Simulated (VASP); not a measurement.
# SbC (Fm-3m) in VASP: a series of runs

Runs on SbC. Level: PBE. Tasks: single point, relaxation of cell and atoms.

Program: VASP 6.6.1. These are calculated values, not measurements. Logs are shortened: lines on timing, memory, paths and dates and some standing lists are left out, and cuts for length are marked.

### 1 The cell of the first run

It takes space group Fm-3m (No. 225, cubic). Conventional cell: a = 4.894 Å, b = 4.894 Å, c = 4.894 Å, α = 90.00°, β = 90.00°, γ = 90.00°. Sb (site symmetry m-3m) has 6 C at 2.45 Å as nearest neighbours. Around C (site symmetry m-3m) lie 6 Sb at 2.45 Å.

The cell was built by a generator and needn't be a form met in nature.

### 2 Single point, PBE (species swapped into the GeTe type (Fm-3m, No. 225))

The input, INCAR:

```
ALGO = Normal
EDIFF = 1E-7
ENCUT = 520
GGA = PE
ISIF = 2
ISMEAR = 0
LASPH = True
LCHARG = True
LELF = True
LREAL = False
LVHAR = True
LWAVE = False
NBANDS = 12
NELM = 100
PREC = Accurate
SIGMA = 0.1
```

The input, KPOINTS:

```
k-points
0
Gamma
  20 20 20
```

The input, POSCAR:

```
SbC
1.0
    0.0000000000      2.4470695017      2.4470695017
    2.4470695017      0.0000000000      2.4470695017
    2.4470695017      2.4470695017      0.0000000000
Sb C
1 1
Direct
    0.0000000000      0.0000000000      0.0000000000
    0.5000000000      0.5000000000      0.5000000000
```

Potentials or basis: VASP PAW PBE potentials, release 64 (Sb, C).

Command:

```
$ cat potpaw_PBE.64/Sb/POTCAR potpaw_PBE.64/C/POTCAR > POTCAR
$ mpirun -np 1 vasp_std > vasp.out
```

OUTCAR:

```text
EDIFF = 1E-7
   ENCUT = 520
   GGA = PE
   ISIF = 2
   ISMEAR = 0
   LASPH = True
   LREAL = False
   NELM = 100
   PREC = Accurate

 ion  position               nearest neighbor table
   1  0.000  0.000  0.000-   2 2.45   2 2.45   2 2.45   2 2.45   2 2.45   2 2.45
   2  0.500  0.500  0.500-   1 2.45   1 2.45   1 2.45   1 2.45   1 2.45   1 2.45

  LATTYP: Found a face centered cubic cell.
 ALAT       =     4.8941390034

  Lattice vectors:

 A1 = (   0.0000000000,   2.4470695017,   2.4470695017)
 A2 = (   2.4470695017,   0.0000000000,   2.4470695017)
 A3 = (   2.4470695017,   2.4470695017,   0.0000000000)

Analysis of symmetry for initial positions (statically):
=====================================================================
 Subroutine PRICEL returns:
 Original cell was already a primitive cell.

 Routine SETGRP: Setting up the symmetry group for a
 face centered cubic supercell.

 Subroutine GETGRP returns: Found 48 space group operations
 (whereof 48 operations were pure point group operations)
 out of a pool of 48 trial point group operations.

The static configuration has the point symmetry O_h .

Analysis of symmetry for dynamics (positions and initial velocities):
=====================================================================
 Subroutine PRICEL returns:
 Original cell was already a primitive cell.

 Routine SETGRP: Setting up the symmetry group for a
 face centered cubic supercell.

 Subroutine GETGRP returns: Found 48 space group operations
 (whereof 48 operations were pure point group operations)
 out of a pool of 48 trial point group operations.

The dynamic configuration has the point symmetry O_h .

 Subroutine INISYM returns: Found 48 space group operations
 (whereof 48 operations are pure point group operations),
 and found     1 'primitive' translations

----------------------------------------------------------------------------------------

                                     Primitive cell

  volume of cell :      29.3068

  direct lattice vectors                    reciprocal lattice vectors
     0.000000000  2.447069502  2.447069502    -0.204326031  0.204326031  0.204326031
     2.447069502  0.000000000  2.447069502     0.204326031 -0.204326031  0.204326031
     2.447069502  2.447069502  0.000000000     0.204326031  0.204326031 -0.204326031

  length of vectors
     3.460678877  3.460678877  3.460678877     0.353903068  0.353903068  0.353903068

  position of ions in fractional coordinates (direct lattice)
     0.000000000  0.000000000  0.000000000
     0.500000000  0.500000000  0.500000000

  ion indices of the primitive-cell ions
   primitive index   ion index
                 1           1
                 2           2

----------------------------------------------------------------------------------------

 KPOINTS: k-points

Automatic generation of k-mesh.
 Grid dimensions read from file:
 generate k-points for:   20   20   20

 Generating k-lattice:

  Cartesian coordinates                     Fractional coordinates (reciprocal lattice)
    -0.010216302  0.010216302  0.010216302     0.050000000  0.000000000  0.000000000
     0.010216302 -0.010216302  0.010216302     0.000000000  0.050000000  0.000000000
     0.010216302  0.010216302 -0.010216302     0.000000000  0.000000000  0.050000000

  Length of vectors
     0.017695153  0.017695153  0.017695153

  Shift w.r.t. Gamma in fractional coordinates (k-lattice)
     0.000000000  0.000000000  0.000000000

 Subroutine IBZKPT returns following result:
 ===========================================

 Found    256 irreducible k-points:

 Following reciprocal coordinates:
            Coordinates               Weight
  0.000000  0.000000  0.000000      1.000000
  0.050000  0.000000  0.000000      8.000000
  0.100000  0.000000  0.000000      8.000000
  0.150000  0.000000  0.000000      8.000000
  0.200000  0.000000  0.000000      8.000000
  0.250000  0.000000  0.000000      8.000000
[... 16 lines left out ...]
 -0.400000  0.050000  0.000000     24.000000
 -0.350000  0.050000  0.000000     24.000000
 [... further k-points ...]
   k-points           NKPTS =    256   k-points in BZ     NKDIM =    256   number of bands    NBANDS=     12
   number of dos      NEDOS =    301   number of ions     NIONS =      2
   total plane-waves  NPLWV =  21952
   dimension x,y,z NGX =    28 NGY =   28 NGZ =   28
   dimension x,y,z NGXF=    56 NGYF=   56 NGZF=   56
   ions per type =               1   1
   NGX,Y,Z   is equivalent  to a cutoff of  13.45, 13.45, 13.45 a.u.
   NGXF,Y,Z  is equivalent  to a cutoff of  26.90, 26.90, 26.90 a.u.
 SYSTEM =  unknown system
   PREC   = accura    normal or accurate (medium, high low for compatibility)
   ISTART =      0    job   : 0-new  1-cont  2-samecut
   ICHARG =      2    charge: 1-file 2-atom 10-const
   ISPIN  =      1    spin polarized calculation?
   LNONCOLLINEAR =      F non collinear calculations
   LSORBIT =      F    spin-orbit coupling
   LASPH  =      T    aspherical Exc in radial PAW
   ENCUT  =  520.0 eV  38.22 Ry    6.18 a.u.   6.43  6.43  6.43*2*pi/ulx,y,z
   NELM   =    100;   NELMIN=  2; NELMDL= -5     # of ELM steps
   EDIFF  = 0.1E-06   stopping-criterion for ELM
   LREAL  =      F    real-space projection
   EDIFFG = 0.1E-05   stopping-criterion for IOM
   NSW    =      0    number of steps for IOM
   IBRION =     -1    ionic relax: 0-MD 1-quasi-New 2-CG
   NFREE  =      0    steps in history (QN), initial steepest desc. (CG)
   ISIF   =      2    stress and relaxation
   ISYM   =      2    0-nonsym 1-usesym 2-fastsym
   POTIM  = 0.5000    time-step for ionic-motion
   TEBEG  =    0.0;   TEEND  =   0.0 temperature during run
   PSTRESS=    0.0 pullay stress
   NELECT =       9.0000    total number of electrons
   NUPDOWN=      -1.0000    fix difference up-down
   EMIN   =  10.00;   EMAX   =-10.00  energy-range for DOS
   EFERMI =   0.00;   METHOD = LEGACY
   ISMEAR =     0;   SIGMA  =   0.10  broadening in eV -4-tet -1-fermi 0-gaus
   EFERMI_NEDOS =   21; number of points for ismear=-14 and -15
   IALGO  =     38    algorithm
   IMIX   =      4    mixing-type and parameters
     AMIX     =   0.40;   BMIX     =  1.00
     AMIX_MAG =   1.60;   BMIX_MAG =  1.00
  volume/ion in A,a.u.               =      14.65        98.89
  Fermi-wavevector in a.u.,A,eV,Ry     =   1.104501  2.087204 16.598046  1.219922
  Thomas-Fermi vector in A             =   2.240974
   LORBIT       =      0    0 simple, 1 ext, 2 COOP (PROOUT), +10 PAW based schemes
   GGA     = PE    functional components
   LHFCALC =     F    Hartree Fock is set to
   AEXX    =    0.0000 exact exchange contribution
   IVDW    =     0    specifies the selected vdW correction
   LEPSILON=     F    determine dielectric tensor
   LRPA    =     F    only Hartree local field effects (RPA)
 non-spin polarized calculation
 Gauss-broadening in eV      SIGMA  =   0.10
  energy-cutoff  :      520.00
  volume of cell :       29.31
 maximum number of plane-waves:       817
 NGX is ok and might be reduce to    28
   NGX = 13   NGY = 13   NGZ = 13

 number of electron       9.0000000 magnetization

 Free energy of the ion-electron system (eV)
  ---------------------------------------------------
  ext. energy  EPLUGINS =         0.00000000
  ---------------------------------------------------
  free energy    TOTEN  =       -10.41872087 eV

  energy without entropy =      -10.41648816  energy(sigma->0) =      -10.41760452

 E-fermi :  10.3597     XC(G=0): -11.3943

 val. band max:       10.3595628448   @ k =  -0.3000   0.5000   0.2000
 cond. band min:      10.3958600690   @ k =  -0.3000   0.3500   0.1000
 fundamental gap:      0.0362972242
 Fermi energy:        10.3597305957

 k-point     1 :       0.0000    0.0000    0.0000
  band No.  band energies     occupation
      1      -5.5491      2.00000
      2       8.5851      2.00000
      3       8.6517      2.00000
      4       8.6517      2.00000
      5       8.6517      2.00000
      6      16.9953      0.00000
      7      16.9953      0.00000
      8      16.9953      0.00000
      9      18.2368      0.00000
     10      18.2368      0.00000
     11      18.2368      0.00000
     12      19.6646      0.00000

 k-point     2 :       0.0500    0.0000    0.0000
  band No.  band energies     occupation
      1      -5.5045      2.00000
      2       7.7495      2.00000
      3       8.6561      2.00000
      4       8.6561      2.00000
      5       9.4019      2.00000
      6      16.6395      0.00000
      7      16.7595      0.00000
      8      16.7595      0.00000
      9      18.1275      0.00000
     10      18.3590      0.00000
     11      18.3590      0.00000
     12      20.2168      0.00000

 k-point     3 :       0.1000    0.0000    0.0000
  band No.  band energies     occupation
      1      -5.3706      2.00000
      2       6.8110      2.00000
      3       8.6708      2.00000
      4       8.6708      2.00000
      5      10.0811      1.99992
      6      15.9261      0.00000
      7      16.2100      0.00000
      8      16.2100      0.00000
      9      18.0045      0.00000
     10      18.6429      0.00000
     11      18.6429      0.00000
     12      21.3354      0.00000
[... 286 lines left out ...]
 k-point    23 :      -0.4000    0.0500    0.0000
  band No.  band energies     occupation
      1      -2.4831      2.00000
      2       0.4187      2.00000
      3       8.5212      2.00000
      4       9.2420      2.00000
      5      11.4537      0.00000
      6      12.1821      0.00000
      7      12.3397      0.00000
      8      14.1974      0.00000
      9      19.5692      0.00000
     10      22.3115      0.00000
     11      23.1093      0.00000
     12      25.7376      0.00000

 k-point    24 :      -0.3500    0.0500    0.0000
  band No.  band energies     occupation
      1      -3.1458      2.00000
      2       1.3699      2.00000
      3       8.3904      2.00000
      4       9.2636      2.00000
      5      11.5256      0.00000
      6      12.5191      0.00000
      7      12.5751      0.00000
      8      14.3556      0.00000
      9      19.1149      0.00000
     10      21.4481      0.00000
     11      22.4404      0.00000
     12      26.0565      0.00000

 [... further k-points ...]
[... 5 lines left out ...]
  --------------------------------------------------------------------------------------
  -------------------------------------------------------------------------------------
  Total       -0.0578950     -0.0578950     -0.0578950      0.0000000      0.0000000     -0.0000000
  in kB       -3.1650635     -3.1650635     -3.1650635      0.0000000      0.0000000     -0.0000000
  external PRESSURE =      -3.1650635 kB  Pullay stress =       0.0000000 kB

 VOLUME and BASIS-vectors are now :
 -----------------------------------------------------------------------------
  energy-cutoff  :      520.00
  volume of cell :       29.31
      direct lattice vectors                 reciprocal lattice vectors
     0.000000000  2.447069502  2.447069502    -0.204326031  0.204326031  0.204326031
     2.447069502  0.000000000  2.447069502     0.204326031 -0.204326031  0.204326031
     2.447069502  2.447069502  0.000000000     0.204326031  0.204326031 -0.204326031

 POSITION                                       TOTAL-FORCE (eV/Angst)
 -----------------------------------------------------------------------------------
      0.00000      0.00000      0.00000        -0.000000     -0.000000     -0.000000
      2.44707      2.44707      2.44707         0.000000      0.000000      0.000000
 -----------------------------------------------------------------------------------
    total drift:                                0.000000      0.000000      0.000000

  FREE ENERGIE OF THE ION-ELECTRON SYSTEM (eV)
  ---------------------------------------------------
  free  energy   TOTEN  =       -10.4187208745 eV

  energy  without entropy=      -10.4164881569  energy(sigma->0) =      -10.41760452
```

It took 39 s on 1 thread of Intel Xeon 6975P-C (Granite Rapids), shared host; peak memory 0.23 GiB.

What came out:

- Free energy: -10.4187 eV
- Pressure: -0.3 GPa
- Band gap on the k mesh: none (metal or under the smearing width)

The run has no spin-orbit coupling, so splittings on Sb are missing.

### 3 Relaxation of cell and atoms, PBE (species swapped into the GeTe type (Fm-3m, No. 225))

The input, INCAR:

```
PREC = Accurate
ENCUT = 600
EDIFF = 1E-7
ISMEAR = 0
SIGMA = 0.1
LREAL = F
LASPH = T
NELM = 100
ALGO = Fast
ISIF = 3
LWAVE = F
LCHARG = F
GGA = PE
IBRION = 2
NSW = 100
EDIFFG = -0.01
```

The input, KPOINTS:

```
Automatic mesh
0
Gamma
  20 20 20
```

POSCAR is that of step 2.

Potentials or basis: VASP PAW PBE potentials, release 64 (Sb, C).

Command:

```
$ cat potpaw_PBE.64/Sb/POTCAR potpaw_PBE.64/C/POTCAR > POTCAR
$ mpirun -np 1 vasp_std > vasp.out
```

It took 57 s on 1 thread of Intel Xeon 6975P-C (Granite Rapids), shared host; peak memory 0.24 GiB.

The run converged. Its results:

- Free energy: -10.4192 eV
- Relaxed volume: 14.61 Å³/atom
- Relaxed cell: a = 3.457 Å, b = 3.457 Å, c = 3.457 Å, α = 60.00°, β = 60.00°, γ = 60.00°
- Space group after relaxing (to 0.05 Å): Fm-3m (No. 225)
- Energy gained by relaxing: 0.0 meV/atom
- Ionic steps: 3
- Pressure after relaxing: 0.0 GPa
- Band gap on the k mesh: none (metal or under the smearing width)

Final structure:
```xyz
2
Lattice="0.0000 2.4447 2.4447 2.4447 0.0000 2.4447 2.4447 2.4447 0.0000" Properties=species:S:1:pos:R:3 pbc="T T T"
Sb    0.0000    0.0000    0.0000
C     2.4447    2.4447    2.4447
```

Levels at points of the mesh, in eV from the Fermi level:
```tsv
k point	band 1	band 2	band 3	band 4	band 5	band 6	band 7	band 8
(0.00, 0.00, 0.00)	-15.94	-1.75	-1.72	-1.72	-1.72	6.65	6.65	6.65
(0.50, 0.00, 0.00)	-11.93	-11.16	-1.17	-1.17	0.79	1.83	1.83	3.16
(0.50, 0.50, 0.00)	-11.26	-7.97	-6.09	-4.45	-4.45	3.13	7.65	7.70
```

The run has no spin-orbit coupling, so splittings on Sb are missing.

### 4 Single point, PBE (species swapped into the GeTe type (Fm-3m, No. 225))

The input, INCAR:

```
  PREC = Accurate
  ENCUT = 520
  EDIFF = 1E-6
  ISMEAR = 0
  SIGMA = 0.1
  LREAL = F
  LASPH = T
  NELM = 100
  ALGO = Fast
  ISIF = 2
  LWAVE = F
  LCHARG = F
  GGA = PE
  NBANDS = 12
```

The input, KPOINTS:

```
regular mesh
0
Gamma
  6 6 6
```

POSCAR is that of step 3.

Command:

```
$ cat potpaw_PBE.64/Sb/POTCAR potpaw_PBE.64/C/POTCAR > POTCAR
$ mpirun -np 1 vasp_std > vasp.out
```

Run time: 4.5 s. Hardware: 1 thread of Intel Xeon 6975P-C (Granite Rapids), shared host; peak memory 0.15 GiB.

It converged, with:

* Free energy: -10.3663 eV
* Pressure: -0.3 GPa
* Band gap on the k mesh: none (metal or under the smearing width)

Levels at points of the mesh, in eV from the Fermi level:
| k point | band 1 | band 2 | band 3 | band 4 | band 5 | band 6 | band 7 | band 8 |
| --- | --- | --- | --- | --- | --- | --- | --- | --- |
| (0.00, 0.00, 0.00) | -15.51 | -1.39 | -1.33 | -1.33 | -1.33 | 7.04 | 7.04 | 7.04 |
| (0.50, 0.00, 0.00) | -11.52 | -10.73 | -0.78 | -0.78 | 1.18 | 2.25 | 2.25 | 3.53 |
| (0.50, 0.50, 0.00) | -10.85 | -7.54 | -5.69 | -4.04 | -4.04 | 3.56 | 8.01 | 8.07 |

Caveat: the k mesh is coarse (spacing up to 0.37 Å⁻¹), so the values aren't converged.

### 5 Relaxation of cell and atoms, PBE (species swapped into the GeTe type (Fm-3m, No. 225))

The input, INCAR:

```
PREC     = Accurate       # precision mode
ENCUT    = 600            # plane-wave cutoff, eV
EDIFF    = 1E-6           # SCF threshold, eV
ISMEAR   = 0              # smearing method
SIGMA    = 0.1            # smearing width, eV
LREAL    = F              # projectors in reciprocal space
LASPH    = T              # aspherical terms in the spheres
NELM     = 100            # most SCF steps
ALGO     = Normal         # electronic algorithm
ISIF     = 3              # what is computed and relaxed
LWAVE    = F              # write WAVECAR
LCHARG   = F              # write CHGCAR
GGA      = PE             # functional
IBRION   = 2              # ionic algorithm
NSW      = 90             # ionic steps
EDIFFG   = -0.04          # ionic threshold
```

KPOINTS is that of step 4.

The input, POSCAR:

```
SbC
1.0
    0.0000000000      2.7868433600      2.7868433600
    2.7868433600      0.0000000000      2.7868433600
    2.7868433600      2.7868433600      0.0000000000
Sb C
1 1
Direct
    0.0000000000      0.0000000000      0.0000000000
    0.5000000000      0.5000000000      0.5000000000
```

Command:

```
$ cat potpaw_PBE.64/Sb/POTCAR potpaw_PBE.64/C/POTCAR > POTCAR
$ mpirun -np 1 vasp_std > vasp.out
```

Run time: 8.8 s. Hardware: 1 thread of Intel Xeon 6975P-C (Granite Rapids), shared host; peak memory 0.18 GiB.

The run converged. Its results:

```yaml
Free_energy: -10.3729 eV
Relaxed_volume: 14.61 Å³/atom
Relaxed_cell: a = 3.458 Å, b = 3.458 Å, c = 3.458 Å, α = 60.00°, β = 60.00°, γ = 60.00°
Space_group_after_relaxing_to_0.05_Å: Fm-3m (No. 225)
Energy_gained_by_relaxing: 650.0 meV/atom
Ionic_steps: 3
Pressure_after_relaxing: 0.0 GPa
Band_gap_on_the_k_mesh: none (metal or under the smearing width)
```

The path:
| step | energy change (eV) | largest force (eV/Å) | pressure (GPa) | volume (Å³) |
| --- | --- | --- | --- | --- |
| 1 | 0.0000 | 0.0000 | -19.81 | 43.29 |
| 2 | -1.2940 | 0.0000 | 3.14 | 28.59 |
| 3 | -1.3000 | 0.0000 | -0.03 | 29.23 |

Final structure:
```
Sb C
1.0
     0.00000    2.44484    2.44484
     2.44484    0.00000    2.44484
     2.44484    2.44484    0.00000
Sb C
1 1
Direct
  0.00000 0.00000 0.00000
  0.50000 0.50000 0.50000
```

Levels at points of the mesh, in eV from the Fermi level:
| k point | band 2 | band 3 | band 4 | band 5 | band 6 | band 7 |
| --- | --- | --- | --- | --- | --- | --- |
| (0.00, 0.00, 0.00) | -1.37 | -1.34 | -1.34 | -1.34 | 7.06 | 7.06 |
| (0.50, 0.00, 0.00) | -10.75 | -0.79 | -0.79 | 1.19 | 2.25 | 2.25 |
| (0.50, 0.50, 0.00) | -7.57 | -5.68 | -4.06 | -4.06 | 3.55 | 8.07 |

Caveat: the volume moved by over 15 % at a fixed basis, so the end points are rough.

### 6 Overview

```tsv
task	cell	k mesh	cutoff (eV)	mesh quality	gap on the mesh (eV)	pressure (GPa)	relaxed volume (Å³/atom)
single point	species swapped into the GeTe type (Fm-3m, No. 225)	20 × 20 × 20	520	not flagged	none	-0.3	-
relaxation of cell and atoms	relaxed from: species swapped into the GeTe type (Fm-3m, No. 225)	20 × 20 × 20	600	not flagged	none	0.0	14.61
single point	species swapped into the GeTe type (Fm-3m, No. 225)	6 × 6 × 6	520	coarse	none	-0.3	-
relaxation of cell and atoms	relaxed from: species swapped into the GeTe type (Fm-3m, No. 225)	6 × 6 × 6	600	not flagged	none	0.0	14.61
```

Alike in all rows: level PBE; potentials or basis VASP PAW PBE potentials, release 64 (Sb, C); no spin polarisation; smearing gaussian 0.1 eV.

Caveats: some runs use coarse meshes; the volume moved by over 15 % at a fixed basis, so the end points are rough (some runs).

Absolute energies hang on the potentials; compare differences alone.
